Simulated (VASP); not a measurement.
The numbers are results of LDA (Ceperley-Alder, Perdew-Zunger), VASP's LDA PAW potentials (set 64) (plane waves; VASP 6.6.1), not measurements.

The input files of a VASP run:

File POSCAR:
```
RuSi
1.0
  4.6644854221   0.0000000000   0.0000000000
  0.0000000000   4.6644854221   0.0000000000
  0.0000000000   0.0000000000   4.6644854221
Si Ru
4 4
direct
  0.1618762864   0.3381237136   0.6618762864
  0.6618762864   0.1618762864   0.3381237136
  0.8381237136   0.8381237136   0.8381237136
  0.3381237136   0.6618762864   0.1618762864
  0.8688232976   0.6311767024   0.3688232976
  0.3688232976   0.8688232976   0.6311767024
  0.1311767024   0.1311767024   0.1311767024
  0.6311767024   0.3688232976   0.8688232976
```

### INCAR
```
# general
SYSTEM =RuSi
PREC   =Accurate
ENCUT  =500
LREAL  =.FALSE.   # projection in real space or not
LASPH  =.TRUE.   # aspherical one-centre terms

# electronic loop
EDIFF  =1E-6   # SCF stop (eV)
NELM   =100
ALGO   =Normal   # blocked Davidson
LMAXMIX=4

# smearing
ISMEAR =0   # Gaussian
SIGMA  =0.05   # width (eV)

# ions
IBRION =2
NSW    =40
ISIF   =3
EDIFFG =-0.02

# output
LWAVE  =.FALSE.
LCHARG =.FALSE.
```

File KPOINTS:
```
Automatic mesh
0
Gamma
5 5 5
0 0 0
```

POTCAR, in this order: Si Ru_pv (LDA.64 set). Program: vasp_std.

The resulting files:

OSZICAR:
```
       N       E                     dE             d eps       ncg     rms          rms(c)
DAV:   1     0.730808155706E+03    0.73081E+03   -0.39868E+04   954   0.166E+03
DAV:   2    -0.372017894428E+02   -0.76801E+03   -0.75181E+03   967   0.496E+02
DAV:   3    -0.746472510812E+02   -0.37445E+02   -0.36893E+02  1160   0.981E+01
DAV:   4    -0.753646265279E+02   -0.71738E+00   -0.71518E+00  1140   0.128E+01
DAV:   5    -0.753778664610E+02   -0.13240E-01   -0.13234E-01  1265   0.178E+00    0.350E+01
DAV:   6    -0.727259699134E+02    0.26519E+01   -0.20362E+01  1072   0.260E+01    0.809E+00
DAV:   7    -0.722892917207E+02    0.43668E+00   -0.27915E+00  1075   0.946E+00    0.798E+00
DAV:   8    -0.721650761534E+02    0.12422E+00   -0.42529E-01  1033   0.350E+00    0.731E-01
DAV:   9    -0.721632133259E+02    0.18628E-02   -0.18724E-02  1177   0.673E-01    0.447E-01
DAV:  10    -0.721624476755E+02    0.76565E-03   -0.26585E-03  1097   0.336E-01    0.136E-01
DAV:  11    -0.721624229894E+02    0.24686E-04   -0.26476E-04  1097   0.863E-02    0.571E-02
DAV:  12    -0.721624226095E+02    0.37998E-06   -0.16162E-05  1116   0.239E-02    0.134E-02
DAV:  13    -0.721624217820E+02    0.82741E-06   -0.37796E-06   868   0.119E-02
   1 F= -.72162422E+02 E0= -.72162417E+02  d E =-.721624E+02
       N       E                     dE             d eps       ncg     rms          rms(c)
DAV:   1    -0.722040482761E+02   -0.41626E-01   -0.79360E-01   976   0.695E+00    0.197E+00
DAV:   2    -0.721671749085E+02    0.36873E-01   -0.36278E-01   997   0.363E+00    0.634E-01
DAV:   3    -0.721616150610E+02    0.55598E-02   -0.25445E-02  1006   0.911E-01    0.158E-01
DAV:   4    -0.721613695797E+02    0.24548E-03   -0.37121E-03  1008   0.217E-01    0.569E-02
DAV:   5    -0.721613298702E+02    0.39710E-04   -0.34341E-04  1094   0.104E-01    0.512E-02
DAV:   6    -0.721613471764E+02   -0.17306E-04   -0.28571E-05  1091   0.269E-02    0.562E-03
DAV:   7    -0.721613469300E+02    0.24642E-06   -0.46901E-06   979   0.833E-03
   2 F= -.72161347E+02 E0= -.72161342E+02  d E =0.107485E-02
       N       E                     dE             d eps       ncg     rms          rms(c)
DAV:   1    -0.721822785798E+02   -0.20931E-01   -0.36510E-01   981   0.470E+00    0.137E+00
DAV:   2    -0.721652017044E+02    0.17077E-01   -0.16024E-01   994   0.243E+00    0.432E-01
DAV:   3    -0.721628489898E+02    0.23527E-02   -0.10928E-02  1003   0.599E-01    0.109E-01
DAV:   4    -0.721627240214E+02    0.12497E-03   -0.15594E-03   994   0.146E-01    0.382E-02
DAV:   5    -0.721627132930E+02    0.10728E-04   -0.12718E-04  1105   0.624E-02    0.380E-02
DAV:   6    -0.721627210302E+02   -0.77371E-05   -0.13910E-05   984   0.186E-02    0.385E-03
DAV:   7    -0.721627209146E+02    0.11559E-06   -0.13754E-06   611   0.543E-03
   3 F= -.72162721E+02 E0= -.72162716E+02  d E =-.299133E-03
```

OUTCAR:
```
------------------------ aborting loop because EDIFF is reached ----------------------------------------
  FORCE on cell =-STRESS in cart. coord.  units (eV):
  Direction    XX          YY          ZZ          XY          YZ          ZX
  --------------------------------------------------------------------------------------
  Total       -0.0050869     -0.0050869     -0.0050869      0.0000000      0.0000000      0.0000000
  in kB       -0.0801592     -0.0801592     -0.0801592      0.0000000      0.0000000      0.0000000
  external PRESSURE =      -0.0801592 kB  Pullay stress =       0.0000000 kB
  volume of cell :      101.67
      direct lattice vectors                 reciprocal lattice vectors
     4.667350778  0.000000000 -0.000000000     0.214254306  0.000000000  0.000000000
    -0.000000000  4.667350778  0.000000000    -0.000000000  0.214254306  0.000000000
    -0.000000000 -0.000000000  4.667350778     0.000000000 -0.000000000  0.214254306
 POSITION                                       TOTAL-FORCE (eV/Angst)
 -----------------------------------------------------------------------------------
      0.75539      1.57828      3.08907        -0.002816      0.002816     -0.002816
      3.08907      0.75539      1.57828        -0.002816     -0.002816      0.002816
      3.91196      3.91196      3.91196         0.002816      0.002816      0.002816
      1.57828      3.08907      0.75539         0.002816     -0.002816     -0.002816
      4.05511      2.94592      1.72143         0.007161     -0.007161      0.007161
      1.72143      4.05511      2.94592         0.007161      0.007161     -0.007161
      0.61224      0.61224      0.61224        -0.007161     -0.007161     -0.007161
      2.94592      1.72143      4.05511        -0.007161      0.007161      0.007161
 -----------------------------------------------------------------------------------
    total drift:                               -0.000000     -0.000000     -0.000000
  FREE ENERGIE OF THE ION-ELECTRON SYSTEM (eV)
  ---------------------------------------------------
  free  energy   TOTEN  =       -72.1627209146 eV

  energy  without entropy=      -72.1627114392  energy(sigma->0) =      -72.16271618

 reached required accuracy - stopping structural energy minimisation
```
(Selected blocks of OUTCAR.)

**CONTCAR**
```
RuSi
   1.00000000000000
     4.6673507782162682    0.0000000000000000   -0.0000000000000000
    -0.0000000000000000    4.6673507782162682    0.0000000000000000
    -0.0000000000000000   -0.0000000000000000    4.6673507782162682
  Si              Ru
     4     4
Direct
     0.1618456548079698    0.3381543451920302    0.6618456548079698
     0.6618456548079698    0.1618456548079698    0.3381543451920302
     0.8381543451920302    0.8381543451920302    0.8381543451920302
     0.3381543451920302    0.6618456548079698    0.1618456548079698
     0.8688247525543213    0.6311752474456787    0.3688247525543214
     0.3688247525543214    0.8688247525543213    0.6311752474456787
     0.1311752474456786    0.1311752474456786    0.1311752474456786
     0.6311752474456787    0.3688247525543214    0.8688247525543213
```

The compound is RuSi in the B20 structure. This run relaxes it. Symmetry was kept, so distortions that lower it aren't found.
